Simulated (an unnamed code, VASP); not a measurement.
**BeB: VASP beside the unnamed code**

The input INCAR:

```
SYSTEM = BeB
ALGO = Fast ; EDIFF = 1E-6
EDIFFG = -0.01 ; ENCUT = 600
GGA = PE ; IBRION = 2
ISIF = 3 ; ISMEAR = 0
LASPH = .True. ; LCHARG = .False.
LREAL = .False. ; LWAVE = .False.
NELM = 60 ; NSW = 100
PREC = Accurate ; SIGMA = 0.1
```

The input KPOINTS:

```
k-points
0
Gamma
  22 22 22
  0 0 0
```

The input POSCAR:

```
BeB
1.0
    2.4020527109      0.0000000000      0.0000000000
    0.0000000000      2.4020527109      0.0000000000
    0.0000000000      0.0000000000      2.4020527109
Be B
1 1
Direct
    0.0000000000      0.0000000000      0.0000000000
    0.5000000000      0.5000000000      0.5000000000
```

Input for the unnamed code:

```yaml
crystal:
  lattice:
    - [2.4020527109, 0.0, 0.0]
    - [0.0, 2.4020527109, 0.0]
    - [0.0, 0.0, 2.4020527109]
  atoms:
    - { symbol: Be, position: [0.0, 0.0, 0.0] }
    - { symbol: B, position: [0.5, 0.5, 0.5] }
basis:
  ecutwfc: 420
kpoints:
  mp_grid: { grid: [22, 22, 22] }
hamiltonian:
  xc: pbe
scf:
  occupations: { method: gaussian, width: 0.1 }
output:
  forces: true
  stress: true
  eigenvalues: true
  write_density: true
  write_potential: true
  elf: true
  volumetric_format: npy
relax:
  adjacent_minimum: "off"
  f_tol: 0.01
  max_steps: 80
  cell: { stress_tol: 0.05 }
```

Change from the starting cell: species swapped into the MnNi type (Pm-3m, No. 221).

Alike in both runs: task relaxation of cell and atoms; functional PBE; k mesh 22 × 22 × 22; occupations gaussian, width 0.1 eV; no spin polarisation.

```csv
,VASP,unnamed code
version,VASP 6.6.1,unnamed code
potentials or method,"VASP PAW PBE potentials, release 64 (Be, B)","scalar-relativistic, plane waves, PAW"
plane-wave cutoff (eV),600,420
valence electrons in the cell,5,5
```

```csv
,VASP,unnamed code,unnamed code less VASP
"gap on the k mesh at the Fermi level, each at its own relaxed structure (eV)",none,none,-
relaxed volume (Å³/atom),6.89,6.88,-0.002
relaxed cell length with the largest relative difference (Å),2.397,2.397,-0.0003
```

A gap of «none» marks a metal or a gap that the smearing closes.

Time and hardware:

|  | VASP | unnamed code |
| --- | --- | --- |
| wall time | not given | 18 s |
| run on | 1 core | 1 thread |
| processor | Intel Xeon Platinum 8259CL (Skylake/Cascade Lake) | Intel Xeon Platinum 8488C (Sapphire Rapids) |
| launch command | `mpirun -np 1 vasp_std > vasp.out` | `dft run input.yaml --threads 1 --pin off --max-ram 2048MiB --backend cpu --events-out ev --progress --plain --runs-dir out` |

Each run was timed once on a shared host, so it is rough. The unnamed code's time covers its whole relaxation, of 4 steps. The unnamed code was a development build. These times show the scale of the cost.
